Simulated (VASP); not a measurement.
# Na32H33 (a cell with a defect) in VASP: single point with PBEsol

Aim: the single point of Na32H33 (a cell with a defect) with PBEsol.

Everything below comes from runs of VASP 6.6.1. Logs are shortened: lines on timing, memory, paths and dates and some standing lists are left out, and cuts for length are marked.

## (1) The cell of the first run

The cell holds a defect, 65 atoms: a = 9.586 Å, b = 9.586 Å, c = 9.586 Å, α = 90.00°, β = 90.00°, γ = 90.00°.

## (2) Single point, PBEsol

Input file INCAR:

```
ALGO = Normal
EDIFF = 1E-6
ENCUT = 520
GGA = PS
ISIF = 2
ISMEAR = -1
ISYM = 0
LASPH = True
LCHARG = True
LELF = True
LREAL = Auto
LVHAR = True
LWAVE = False
NBANDS = 166
NELECT = 256.0
NELM = 100
PREC = Accurate
SIGMA = 0.05
```

Input file KPOINTS:

```
Automatic mesh
0
Gamma
  1 1 1
  0.25 0.25 0.25
```

Input file POSCAR:

```
Na32H33
1.0
    9.5855340000      0.0000000000      0.0000000000
    0.0000000000      9.5855340000      0.0000000000
    0.0000000000      0.0000000000      9.5855340000
H Na
33 32
Direct
    0.2519730000      0.9999980000      0.9999180000
    0.2519690000      0.9999310000      0.4999540000
    0.2519890000      0.5000250000      0.9998370000
    0.2280420000      0.5204230000      0.5218890000
    0.7519760000      0.0000080000      0.9999280000
    0.7519790000      0.0000190000      0.4999390000
    0.7519590000      0.5000090000      0.9999540000
    0.7520700000      0.5000090000      0.4999190000
    0.0033050000      0.2515210000      0.9997830000
    0.0058070000      0.2538920000      0.4997600000
    0.0038900000      0.7478920000      0.9989560000
    0.0093720000      0.7424750000      0.4988850000
    0.5000690000      0.2521260000      0.0009030000
    0.4945340000      0.2575650000      0.5009750000
    0.5006560000      0.7484990000      0.0000870000
    0.4981750000      0.7461300000      0.5001240000
    0.0032340000      0.9999390000      0.2512990000
    0.0039420000      0.9991050000      0.7478520000
    0.0057270000      0.4999210000      0.2536960000
    0.0097370000      0.4990530000      0.7420840000
    0.5000140000      0.0009010000      0.2520100000
    0.5007050000      0.0000770000      0.7485740000
    0.4941210000      0.5009470000      0.2578680000
    0.4982630000      0.5001100000      0.7461420000
    0.2508420000      0.2571600000      0.2570500000
    0.2520490000      0.2539010000      0.7460700000
    0.2518810000      0.7461280000      0.2537870000
    0.2531080000      0.7428230000      0.7428010000
    0.7509460000      0.2520820000      0.2519140000
    0.7520660000      0.2515610000      0.7484650000
    0.7518860000      0.7484540000      0.2513930000
    0.7530030000      0.7479330000      0.7479410000
    0.2778280000      0.4777260000      0.4759680000
    0.0008390000      0.9996420000      0.9995090000
    0.9986290000      0.9994400000      0.4996060000
    0.9985410000      0.4997330000      0.9992760000
    0.9783840000      0.4977450000      0.4974490000
    0.5031160000      0.0003890000      0.0003810000
    0.5053190000      0.0005340000      0.5002530000
    0.5053930000      0.5002780000      0.0005400000
    0.5258400000      0.5023620000      0.5025310000
    0.2517130000      0.2465310000      0.0004010000
    0.2496910000      0.2271270000      0.5020340000
    0.2522440000      0.7534890000      0.9994090000
    0.2542040000      0.7726770000      0.4978890000
    0.7516020000      0.2488470000      0.0002750000
    0.7514420000      0.2464330000      0.5001370000
    0.7523290000      0.7511720000      0.9996020000
    0.7525670000      0.7536030000      0.4997170000
    0.2516580000      0.0004730000      0.2465700000
    0.2522940000      0.9994940000      0.7533010000
    0.2494160000      0.5021290000      0.2265960000
    0.2544400000      0.4979480000      0.7729930000
    0.7515340000      0.0003510000      0.2487880000
    0.7523880000      0.9996780000      0.7510780000
    0.7513570000      0.5002120000      0.2463910000
    0.7526450000      0.4997970000      0.7534970000
    0.0014010000      0.2498980000      0.2498130000
    0.0021360000      0.2494930000      0.7497880000
    0.0019710000      0.7500180000      0.2493700000
    0.0035240000      0.7486010000      0.7484310000
    0.5003980000      0.2514540000      0.2514720000
    0.5019730000      0.2500180000      0.7504780000
    0.5018000000      0.7505000000      0.2501010000
    0.5025730000      0.7501330000      0.7500660000
```

Potentials or basis: VASP PAW PBE potentials, release 64 (H, Na_pv).

On the command line:

```bash
$ cat potpaw_PBE.64/H/POTCAR potpaw_PBE.64/Na_pv/POTCAR > POTCAR
$ mpirun -np 1 vasp_std > vasp.out
```

OUTCAR:

```text
EDIFF = 1E-6
   ENCUT = 520
   GGA = PS
   ISIF = 2
   ISMEAR = -1
   ISYM = 0
   LASPH = True
   LREAL = Auto
   NELECT = 256.0
   NELM = 100
   PREC = Accurate

 ion  position               nearest neighbor table
   1  0.252  1.000  1.000-
   2  0.252  1.000  0.500-
   3  0.252  0.500  1.000-
   4  0.228  0.520  0.522-  33 0.77
   5  0.752  0.000  1.000-
   6  0.752  0.000  0.500-
   7  0.752  0.500  1.000-
   8  0.752  0.500  0.500-
   9  0.003  0.252  1.000-
  10  0.006  0.254  0.500-
[... 20 lines left out ...]
  31  0.752  0.748  0.251-
  32  0.753  0.748  0.748-
  33  0.278  0.478  0.476-   4 0.77
  34  0.001  1.000  1.000-
  35  0.999  0.999  0.500-
  36  0.999  0.500  0.999-
  37  0.978  0.498  0.497-
  38  0.503  0.000  0.000-
  39  0.505  0.001  0.500-
[... 24 lines left out ...]
  64  0.502  0.751  0.250-
  65  0.503  0.750  0.750-

IMPORTANT INFORMATION: All symmetrisations will be switched off!
NOSYMM: (Re-)initialisation of all symmetry stuff for point group C_1.

----------------------------------------------------------------------------------------

                                     Primitive cell

  volume of cell :     880.7425

  direct lattice vectors                    reciprocal lattice vectors
     9.585534000  0.000000000  0.000000000     0.104323870  0.000000000  0.000000000
     0.000000000  9.585534000  0.000000000     0.000000000  0.104323870  0.000000000
     0.000000000  0.000000000  9.585534000     0.000000000  0.000000000  0.104323870

  length of vectors
     9.585534000  9.585534000  9.585534000     0.104323870  0.104323870  0.104323870

  position of ions in fractional coordinates (direct lattice)
     0.251973000  0.999998000  0.999918000
     0.251969000  0.999931000  0.499954000
     0.251989000  0.500025000  0.999837000
     0.228042000  0.520423000  0.521889000
     0.751976000  0.000008000  0.999928000
     0.751979000  0.000019000  0.499939000
[... 57 lines left out ...]
     0.501800000  0.750500000  0.250101000
     0.502573000  0.750133000  0.750066000

  ion indices of the primitive-cell ions
   primitive index   ion index
                 1           1
                 2           2
                 3           3
                 4           4
[... 108 lines left out ...]
   LSORBIT =      F    spin-orbit coupling
   LASPH  =      T    aspherical Exc in radial PAW
   ENCUT  =  520.0 eV  38.22 Ry    6.18 a.u.  17.82 17.82 17.82*2*pi/ulx,y,z
   NELM   =    100;   NELMIN=  2; NELMDL= -5     # of ELM steps
   EDIFF  = 0.1E-05   stopping-criterion for ELM
   LREAL  =      T    real-space projection
   EDIFFG = 0.1E-04   stopping-criterion for IOM
   NSW    =      0    number of steps for IOM
   IBRION =     -1    ionic relax: 0-MD 1-quasi-New 2-CG
   NFREE  =      0    steps in history (QN), initial steepest desc. (CG)
   ISIF   =      2    stress and relaxation
   ISYM   =      0    0-nonsym 1-usesym 2-fastsym
   POTIM  = 0.5000    time-step for ionic-motion
   TEBEG  =    0.0;   TEEND  =   0.0 temperature during run
   PSTRESS=    0.0 pullay stress
   NELECT =     256.0000    total number of electrons
   NUPDOWN=      -1.0000    fix difference up-down
   EMIN   =  10.00;   EMAX   =-10.00  energy-range for DOS
   EFERMI =   0.00;   METHOD = LEGACY
   ISMEAR =    -1;   SIGMA  =   0.05  broadening in eV -4-tet -1-fermi 0-gaus
   EFERMI_NEDOS =   21; number of points for ismear=-14 and -15
   IALGO  =     38    algorithm
   IMIX   =      4    mixing-type and parameters
     AMIX     =   0.40;   BMIX     =  1.00
     AMIX_MAG =   1.60;   BMIX_MAG =  1.00
  volume/ion in A,a.u.               =      13.55        91.44
  Fermi-wavevector in a.u.,A,eV,Ry     =   1.084439  2.049293 16.000563  1.176008
  Thomas-Fermi vector in A             =   2.220529
   LORBIT       =      0    0 simple, 1 ext, 2 COOP (PROOUT), +10 PAW based schemes
   GGA     = PS    functional components
   LHFCALC =     F    Hartree Fock is set to
   AEXX    =    0.0000 exact exchange contribution
   IVDW    =     0    specifies the selected vdW correction
   LEPSILON=     F    determine dielectric tensor
   LRPA    =     F    only Hartree local field effects (RPA)
 non-spin polarized calculation
  energy-cutoff  :      520.00
  volume of cell :      880.74
 maximum number of plane-waves:     23724
   NGX = 35   NGY = 35   NGZ = 35

 number of electron     255.9999902 magnetization

 Free energy of the ion-electron system (eV)
  ---------------------------------------------------
  ext. energy  EPLUGINS =         0.00000000
  ---------------------------------------------------
  free energy    TOTEN  =      -166.18750825 eV

  energy without entropy =     -166.18750825  energy(sigma->0) =     -166.18750825

 E-fermi :   0.2271     XC(G=0):  -7.9535

 val. band max:       -1.1158370705   @ k =   0.2500   0.2500   0.2500
 cond. band min:       2.4172418319   @ k =   0.2500   0.2500   0.2500
 fundamental gap:      3.5330789024
 Fermi energy:         0.2270912545

 k-point     1 :       0.2500    0.2500    0.2500
  band No.  band energies     occupation
      1     -23.1792      2.00000
      2     -23.1648      2.00000
      3     -23.1648      2.00000
      4     -23.1630      2.00000
      5     -23.1546      2.00000
      6     -23.1545      2.00000
[... 561 lines left out ...]
    139       4.0221      0.00000
    140       4.1036      0.00000
 [bands above 140 left out]

------------------------ aborting loop because EDIFF is reached ----------------------------------------

  FORCE on cell =-STRESS in cart. coord.  units (eV):
  Direction    XX          YY          ZZ          XY          YZ          ZX
  --------------------------------------------------------------------------------------
  -------------------------------------------------------------------------------------
  Total       -1.7805686     -1.9036397     -1.8534046      0.3559855     -0.3217781      0.3912246
  in kB       -3.2390701     -3.4629515     -3.3715677      0.6475808     -0.5853533      0.7116849
  external PRESSURE =      -3.3578631 kB  Pullay stress =       0.0000000 kB

 VOLUME and BASIS-vectors are now :
 -----------------------------------------------------------------------------
  energy-cutoff  :      520.00
  volume of cell :      880.74
      direct lattice vectors                 reciprocal lattice vectors
     9.585534000  0.000000000  0.000000000     0.104323870  0.000000000  0.000000000
     0.000000000  9.585534000  0.000000000     0.000000000  0.104323870  0.000000000
     0.000000000  0.000000000  9.585534000     0.000000000  0.000000000  0.104323870

 POSITION                                       TOTAL-FORCE (eV/Angst)
 -----------------------------------------------------------------------------------
      2.41530      9.58551      9.58475        -0.000082      0.000096      0.000142
      2.41526      9.58487      4.79233        -0.000089     -0.000063     -0.000179
      2.41545      4.79301      9.58397        -0.000316     -0.000115     -0.000185
      2.18590      4.98853      5.00258         0.006493     -0.001303     -0.002783
      7.20809      0.00008      9.58484        -0.000074     -0.000012      0.000027
      7.20812      0.00018      4.79218        -0.000133     -0.000092     -0.000095
[... 57 lines left out ...]
      4.81002      7.19394      2.39735         0.001985      0.000427     -0.000259
      4.81743      7.19043      7.18978         0.000652     -0.000510      0.000073
 -----------------------------------------------------------------------------------
    total drift:                                0.009190      0.000024     -0.000546

  FREE ENERGIE OF THE ION-ELECTRON SYSTEM (eV)
  ---------------------------------------------------
  free  energy   TOTEN  =      -166.1875082459 eV

  energy  without entropy=     -166.1875082459  energy(sigma->0) =     -166.18750825
```

Wall time 16 min (1 thread of Intel Xeon Platinum 8259CL at 2.50GHz (Skylake/Cascade Lake), shared host); peak memory 0.91 GiB.

What came out:

```yaml
Free_energy: -166.1875 eV
Largest_force: 0.008 eV/Å
```

Forces on the atoms (eV/Å):
```
H    0.000  0.000  0.000
H    0.000  0.000  0.000
H    0.000  0.000  0.000
H    0.006 -0.001 -0.003
H    0.000  0.000  0.000
H    0.000  0.000  0.000
H    0.000  0.000  0.000
H    0.000  0.000  0.000
H    0.000 -0.001  0.000
H   -0.001 -0.001  0.001
H    0.001  0.001  0.000
H    0.001  0.000  0.000
H   -0.001 -0.001  0.000
H    0.000  0.000  0.000
H   -0.001  0.001  0.000
H    0.000  0.001 -0.001
H    0.000  0.000  0.000
H    0.000  0.000  0.001
H   -0.001  0.001 -0.001
H    0.000  0.000  0.000
H   -0.001  0.000  0.000
H   -0.001  0.000  0.000
H    0.000  0.000 -0.001
H    0.000 -0.001  0.001
H    0.001  0.001  0.001
H    0.000  0.000  0.000
H    0.000  0.000  0.000
H   -0.001  0.000 -0.001
H    0.000 -0.001  0.000
H    0.000 -0.001  0.000
H    0.000  0.001  0.000
H    0.000  0.001  0.000
H   -0.007  0.002  0.004
Na   0.000 -0.001 -0.001
Na  -0.001  0.000  0.000
Na  -0.001  0.000  0.000
Na   0.001 -0.001 -0.001
Na   0.000  0.001  0.000
Na  -0.001  0.000  0.000
Na  -0.001  0.000  0.000
Na  -0.002  0.001  0.001
Na   0.001  0.000  0.001
Na  -0.001  0.000  0.001
Na   0.000  0.000 -0.001
Na   0.000 -0.001  0.000
Na   0.000  0.000  0.000
Na   0.001  0.001  0.001
Na   0.001  0.000  0.000
Na   0.000  0.000 -0.001
Na   0.001  0.001  0.000
Na   0.000 -0.001  0.000
Na  -0.001  0.001  0.001
Na   0.000  0.000 -0.001
Na   0.000  0.000 -0.001
Na   0.001  0.000  0.001
Na   0.001  0.001  0.000
Na   0.000 -0.001  0.000
Na   0.000  0.000  0.000
Na  -0.001  0.000  0.000
Na   0.000 -0.001 -0.001
Na   0.000  0.000  0.000
Na   0.000  0.000  0.000
Na   0.001  0.001  0.001
Na   0.002  0.000  0.000
Na   0.001 -0.001  0.000
```

Levels at points of the mesh, in eV from the Fermi level:
```
           k point  band 126  band 127  band 128  band 129  band 130  band 131
(0.25, 0.25, 0.25)     -1.36     -1.36     -1.34      2.19      2.75      2.83
```

Caveat: the k points lie up to 0.66 Å⁻¹ apart; the cell carries a net charge on a neutralising background, which shifts energy and pressure; the cell is charged against a uniform background, so pressure and absolute levels hang on convention; the PAW data sets were made with another functional, which shifts forces and pressure a little.
